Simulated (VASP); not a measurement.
All values below come from PBEsol GGA, VASP's PBE PAW potentials (set 64) (plane waves; VASP).

VASP input:

File KPOINTS:
```
Automatic mesh
0
Gamma
1 1 1
0 0 0
```

### INCAR
```
SYSTEM = HfB2
PREC = Accurate; ENCUT = 240; LREAL = .FALSE.
LASPH = .TRUE.
EDIFF = 1E-03; NELM = 100; ALGO = Normal
LMAXMIX = 6
ISMEAR = -1; SIGMA = 0.1
GGA = PS
IBRION = 2; NSW = 50; ISIF = 3
EDIFFG = -0.01
LWAVE = .FALSE.; LCHARG = .FALSE.
```

### POSCAR
```
HfB2
1
    3.1627540000     0.0000000000     0.0000000000
   -1.5813770000     2.7390250000     0.0000000000
    0.0000000000     0.0000000000     3.5126100000
Hf B
1 2
Direct
  0.0000000000   0.0000000000   0.0000000000
  0.3333330000   0.6666670000   0.5000000000
  0.6666670000   0.3333330000   0.5000000000
```

POTCAR, in this order: Hf_pv B (PBE.64 set). Program: vasp_std.

The resulting files:

### OSZICAR
```
...
       N       E                     dE             d eps       ncg     rms          rms(c)
DAV:   1    -0.196734031617E+02   -0.13882E-03   -0.14722E-03    12   0.358E-01    0.127E-01
DAV:   2    -0.196733666120E+02    0.36550E-04   -0.12148E-04    12   0.106E-01
  29 F= -.19673367E+02 E0= -.19673367E+02  d E =-.102858E-03
       N       E                     dE             d eps       ncg     rms          rms(c)
DAV:   1    -0.196736853935E+02   -0.28223E-03   -0.13311E-02    24   0.103E+00    0.348E-01
DAV:   2    -0.196732386588E+02    0.44673E-03   -0.66767E-04    12   0.210E-01
  30 F= -.19673239E+02 E0= -.19673239E+02  d E =0.250953E-04
       N       E                     dE             d eps       ncg     rms          rms(c)
DAV:   1    -0.196731362687E+02    0.54912E-03   -0.19737E-03    20   0.339E-01    0.225E-01
DAV:   2    -0.196730656320E+02    0.70637E-04   -0.76329E-05    12   0.754E-02
  31 F= -.19673066E+02 E0= -.19673066E+02  d E =0.173027E-03
       N       E                     dE             d eps       ncg     rms          rms(c)
DAV:   1    -0.196730282314E+02    0.10804E-03   -0.21069E-05    12   0.348E-02    0.358E-02
DAV:   2    -0.196730268073E+02    0.14241E-05   -0.22315E-06    12   0.137E-02
  32 F= -.19673027E+02 E0= -.19673027E+02  d E =0.211851E-03
       N       E                     dE             d eps       ncg     rms          rms(c)
DAV:   1    -0.196730327694E+02   -0.45380E-05   -0.20195E-05    12   0.383E-02    0.110E-02
DAV:   2    -0.196730325929E+02    0.17647E-06   -0.14031E-06    12   0.109E-02
  33 F= -.19673033E+02 E0= -.19673033E+02  d E =0.206066E-03
       N       E                     dE             d eps       ncg     rms          rms(c)
DAV:   1    -0.196732365323E+02   -0.20376E-03   -0.81366E-04    12   0.260E-01    0.962E-02
DAV:   2    -0.196732233988E+02    0.13133E-04   -0.71148E-05    12   0.776E-02
  34 F= -.19673223E+02 E0= -.19673223E+02  d E =-.190806E-03
       N       E                     dE             d eps       ncg     rms          rms(c)
DAV:   1    -0.196737413876E+02   -0.50486E-03   -0.78117E-03    24   0.769E-01    0.247E-01
DAV:   2    -0.196735094545E+02    0.23193E-03   -0.35159E-04    12   0.163E-01
  35 F= -.19673509E+02 E0= -.19673509E+02  d E =-.476862E-03
       N       E                     dE             d eps       ncg     rms          rms(c)
DAV:   1    -0.196736018838E+02    0.13950E-03   -0.28147E-02    24   0.148E+00    0.540E-01
DAV:   2    -0.196727434476E+02    0.85844E-03   -0.11690E-03    12   0.300E-01
  36 F= -.19672743E+02 E0= -.19672743E+02  d E =0.289145E-03
       N       E                     dE             d eps       ncg     rms          rms(c)
DAV:   1    -0.196734960300E+02    0.10585E-03   -0.13902E-02    24   0.965E-01    0.287E-01
DAV:   2    -0.196732200782E+02    0.27595E-03   -0.78106E-04    12   0.224E-01
  37 F= -.19673220E+02 E0= -.19673220E+02  d E =-.187485E-03
       N       E                     dE             d eps       ncg     rms          rms(c)
DAV:   1    -0.196735970536E+02   -0.10102E-03   -0.33591E-03    24   0.516E-01    0.229E-01
DAV:   2    -0.196734715032E+02    0.12555E-03   -0.15263E-04    12   0.107E-01
  38 F= -.19673472E+02 E0= -.19673472E+02  d E =-.438910E-03
       N       E                     dE             d eps       ncg     rms          rms(c)
DAV:   1    -0.196734530407E+02    0.14401E-03   -0.74996E-05    12   0.738E-02    0.102E-01
DAV:   2    -0.196734472280E+02    0.58127E-05   -0.91745E-06    12   0.226E-02
  39 F= -.19673447E+02 E0= -.19673447E+02  d E =-.414635E-03
       N       E                     dE             d eps       ncg     rms          rms(c)
DAV:   1    -0.196734464856E+02    0.65551E-05   -0.66315E-06    12   0.175E-02    0.732E-03
DAV:   2    -0.196734465148E+02   -0.29112E-07   -0.69506E-07    12   0.596E-03
  40 F= -.19673447E+02 E0= -.19673447E+02  d E =-.413922E-03
       N       E                     dE             d eps       ncg     rms          rms(c)
DAV:   1    -0.196734479708E+02   -0.14852E-05   -0.66615E-06    12   0.235E-02    0.105E-02
DAV:   2    -0.196734478463E+02    0.12448E-06   -0.59459E-07    12   0.720E-03
  41 F= -.19673448E+02 E0= -.19673448E+02  d E =-.415253E-03
       N       E                     dE             d eps       ncg     rms          rms(c)
DAV:   1    -0.196734492507E+02   -0.12798E-05   -0.93639E-06    12   0.281E-02    0.122E-02
DAV:   2    -0.196734489894E+02    0.26124E-06   -0.82336E-07    12   0.839E-03
  42 F= -.19673449E+02 E0= -.19673449E+02  d E =-.416397E-03
       N       E                     dE             d eps       ncg     rms          rms(c)
DAV:   1    -0.196734528896E+02   -0.36390E-05   -0.25153E-05    12   0.442E-02    0.175E-02
DAV:   2    -0.196734523675E+02    0.52219E-06   -0.20178E-06    12   0.127E-02
  43 F= -.19673452E+02 E0= -.19673452E+02  d E =-.337805E-05
       N       E                     dE             d eps       ncg     rms          rms(c)
DAV:   1    -0.196734651531E+02   -0.12263E-04   -0.23166E-04    12   0.135E-01    0.496E-02
DAV:   2    -0.196734607839E+02    0.43693E-05   -0.18526E-05    12   0.388E-02
  44 F= -.19673461E+02 E0= -.19673461E+02  d E =-.117944E-04
       N       E                     dE             d eps       ncg     rms          rms(c)
DAV:   1    -0.196734836004E+02   -0.18447E-04   -0.91070E-04    12   0.267E-01    0.100E-01
DAV:   2    -0.196734649091E+02    0.18691E-04   -0.75592E-05    12   0.779E-02
  45 F= -.19673465E+02 E0= -.19673465E+02  d E =-.159197E-04
       N       E                     dE             d eps       ncg     rms          rms(c)
DAV:   1    -0.196735243799E+02   -0.40779E-04   -0.38954E-03    24   0.534E-01    0.173E-01
DAV:   2    -0.196734218488E+02    0.10253E-03   -0.14215E-04    12   0.100E-01
  46 F= -.19673422E+02 E0= -.19673422E+02  d E =0.271406E-04
       N       E                     dE             d eps       ncg     rms          rms(c)
DAV:   1    -0.196735140395E+02    0.10340E-04   -0.14724E-02    24   0.104E+00    0.350E-01
DAV:   2    -0.196731297091E+02    0.38433E-03   -0.53120E-04    12   0.195E-01
  47 F= -.19673130E+02 E0= -.19673130E+02  d E =0.319280E-03
       N       E                     dE             d eps       ncg     rms          rms(c)
DAV:   1    -0.196732675766E+02    0.24646E-03   -0.58715E-02    24   0.208E+00    0.695E-01
DAV:   2    -0.196717517095E+02    0.15159E-02   -0.21113E-03    16   0.388E-01    0.317E-01
DAV:   3    -0.196712142203E+02    0.53749E-03   -0.16924E-03    12   0.302E-01
  48 F= -.19671214E+02 E0= -.19671214E+02  d E =0.223477E-02
       N       E                     dE             d eps       ncg     rms          rms(c)
DAV:   1    -0.196746702243E+02   -0.29185E-02   -0.59252E-02    24   0.209E+00    0.601E-01
DAV:   2    -0.196733363123E+02    0.13339E-02   -0.30121E-03    24   0.412E-01    0.255E-01
DAV:   3    -0.196729442624E+02    0.39205E-03   -0.61730E-04    12   0.214E-01
  49 F= -.19672944E+02 E0= -.19672944E+02  d E =0.504727E-03
       N       E                     dE             d eps       ncg     rms          rms(c)
DAV:   1    -0.196729719112E+02    0.36440E-03   -0.81755E-05    12   0.784E-02    0.114E-01
DAV:   2    -0.196729626033E+02    0.93079E-05   -0.16242E-05    12   0.317E-02
  50 F= -.19672963E+02 E0= -.19672963E+02  d E =0.486386E-03
```

### OUTCAR
```
------------------------ aborting loop because EDIFF is reached ----------------------------------------
  FORCE on cell =-STRESS in cart. coord.  units (eV):
  Direction    XX          YY          ZZ          XY          YZ          ZX
  --------------------------------------------------------------------------------------
  Total       -0.3145382     -0.3145381     -0.1363413      0.0000000      0.0000000     -0.0000000
  in kB      -16.3791240    -16.3791203     -7.0997769      0.0000000      0.0000000     -0.0000000
  external PRESSURE =     -13.2860071 kB  Pullay stress =       0.0000000 kB
  volume of cell :       30.77
      direct lattice vectors                 reciprocal lattice vectors
     3.178515761  0.000000000  0.000000000     0.314612252  0.181641489  0.000000000
    -1.589257880  2.752675081 -0.000000000    -0.000000000  0.363282978  0.000000000
     0.000000000 -0.000000000  3.516527423    -0.000000000  0.000000000  0.284371449
 POSITION                                       TOTAL-FORCE (eV/Angst)
 -----------------------------------------------------------------------------------
      0.00000      0.00000      0.00000        -0.000000      0.000000      0.000000
     -0.00000      1.83512      1.75826         0.000000     -0.000000     -0.000000
      1.58926      0.91756      1.75826        -0.000000      0.000000      0.000000
 -----------------------------------------------------------------------------------
    total drift:                               -0.000000      0.000000      0.000000
  FREE ENERGIE OF THE ION-ELECTRON SYSTEM (eV)
  ---------------------------------------------------
  free  energy   TOTEN  =       -19.6729626033 eV

  energy  without entropy=      -19.6729626033  energy(sigma->0) =      -19.67296260
```
(Selected blocks of OUTCAR.)

**CONTCAR**
```
HfB2
   1.00000000000000
     3.1785157609267096    0.0000000000000000    0.0000000000000000
    -1.5892578804633548    2.7526750806683427   -0.0000000000000000
     0.0000000000000000   -0.0000000000000000    3.5165274225933034
  Hf              B
     1     2
Direct
     0.0000000000000000    0.0000000000000000    0.0000000000000000
     0.3333330000000032    0.6666669999999968    0.5000000000000000
     0.6666669999999968    0.3333330000000032    0.5000000000000000
```

**stdout**
```
...
  46 F= -.19673422E+02 E0= -.19673422E+02  d E =0.271406E-04
 curvature:  -1.48 expect dE=-0.402E-03 dE for cont linesearch -0.475E-04
 ZBRENT: increasing intervall
 opt :   5.8598  next Energy=   -19.673539 (dE=-0.903E-04)
 bond charge predicted
       N       E                     dE             d eps       ncg     rms          rms(c)
DAV:   1    -0.196735140395E+02    0.10340E-04   -0.14724E-02    24   0.104E+00    0.350E-01
DAV:   2    -0.196731297091E+02    0.38433E-03   -0.53120E-04    12   0.195E-01
  47 F= -.19673130E+02 E0= -.19673130E+02  d E =0.319280E-03
 curvature:  -3.66 expect dE=-0.395E-02 dE for cont linesearch -0.490E-04
 ZBRENT: increasing intervall
 opt :  11.9743  next Energy=   -19.673187 (dE= 0.262E-03)
 bond charge predicted
       N       E                     dE             d eps       ncg     rms          rms(c)
DAV:   1    -0.196732675766E+02    0.24646E-03   -0.58715E-02    24   0.208E+00    0.695E-01
DAV:   2    -0.196717517095E+02    0.15159E-02   -0.21113E-03    16   0.388E-01    0.317E-01
DAV:   3    -0.196712142203E+02    0.53749E-03   -0.16924E-03    12   0.302E-01
  48 F= -.19671214E+02 E0= -.19671214E+02  d E =0.223477E-02
 curvature:  -4.26 expect dE=-0.564E-01 dE for cont linesearch -0.211E-01
 ZBRENT: bracketing found
 ZBRENT: interpolating
 opt :   6.1614  next Energy=   -19.673133 (dE= 0.316E-03)
 bond charge predicted
       N       E                     dE             d eps       ncg     rms          rms(c)
DAV:   1    -0.196746702243E+02   -0.29185E-02   -0.59252E-02    24   0.209E+00    0.601E-01
DAV:   2    -0.196733363123E+02    0.13339E-02   -0.30121E-03    24   0.412E-01    0.255E-01
DAV:   3    -0.196729442624E+02    0.39205E-03   -0.61730E-04    12   0.214E-01
  49 F= -.19672944E+02 E0= -.19672944E+02  d E =0.504727E-03
 curvature:  -0.00 expect dE=-0.299E-05 dE for cont linesearch -0.144E-05
 ZBRENT: interpolating
 opt :   5.9770  next Energy=   -19.673130 (dE= 0.319E-03)
 bond charge predicted
       N       E                     dE             d eps       ncg     rms          rms(c)
DAV:   1    -0.196729719112E+02    0.36440E-03   -0.81755E-05    12   0.784E-02    0.114E-01
DAV:   2    -0.196729626033E+02    0.93079E-05   -0.16242E-05    12   0.317E-02
  50 F= -.19672963E+02 E0= -.19672963E+02  d E =0.486386E-03
 curvature:  -0.00 expect dE=-0.334E-06 dE for cont linesearch -0.140E-06
 ZBRENT: accuracy reached
 trial: gam= 0.00000 g(F)=  0.252E-40 g(S)=  0.348E-02 ort =-0.216E-03 (trialstep = 0.119E-01)
 search vector abs. value=  0.348E-02
```

Convergence was not reached.

The run did not end as a converged relaxation. At this cut-off the stress carries a Pulay error, which pulls relaxed volumes low.

The structure comes from a computed database's HfB2 entry; how it stands against other phases isn't given here. This run relaxes it. Symmetry was kept, so distortions that lower it aren't found. The k-mesh is coarse (spacing up to 2.28 per Å, 2π included), with Γ as its only point. HfB2 is a metal, and in so small a cell one k-point is far too few, so the energies, stresses and cell here are not physical values. The run is one of a series of settings (EDIFF = 1E-03, EDIFFG = -0.01, ENCUT = 240, IBRION = 2, ISIF = 3, NSW = 50, KPOINTS 1×1×1 Γ-centred mesh against the base run), some of them coarse on purpose.
